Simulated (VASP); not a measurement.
Input:

```
CELL_PARAMETERS angstrom
      0.00000     2.47843     2.52998
      2.52890     0.00000     2.52998
      2.52890     2.47843     0.00000
ATOMIC_POSITIONS crystal
  Gd 0.00000 0.00000 0.00000
  N  0.48854 0.51146 0.51146
```

All values below come from PBE GGA, VASP's PBE PAW potentials (set 64) (plane waves; VASP 6.6.1). Settings: 520 eV cut-off, 8×8×8 Γ-centred mesh, Gaussian smearing of 0.050 eV, potentials Gd_3 N.

The 4f electrons are frozen in the core of the lanthanide potential, so 4f levels, which can set the real gap, and their magnetism are missing.

Predict the energy per atom (σ→0), pressure.

| Item | Value |
|---|---|
| energy per atom (σ→0) | -8.074 eV/atom |
| pressure | -3.67 GPa |

The absolute energy has meaning only against runs of the same code, potentials and settings.

The compound is GdN in the rock salt structure. The cell was not relaxed at this level, atoms are displaced from their ideal sites.
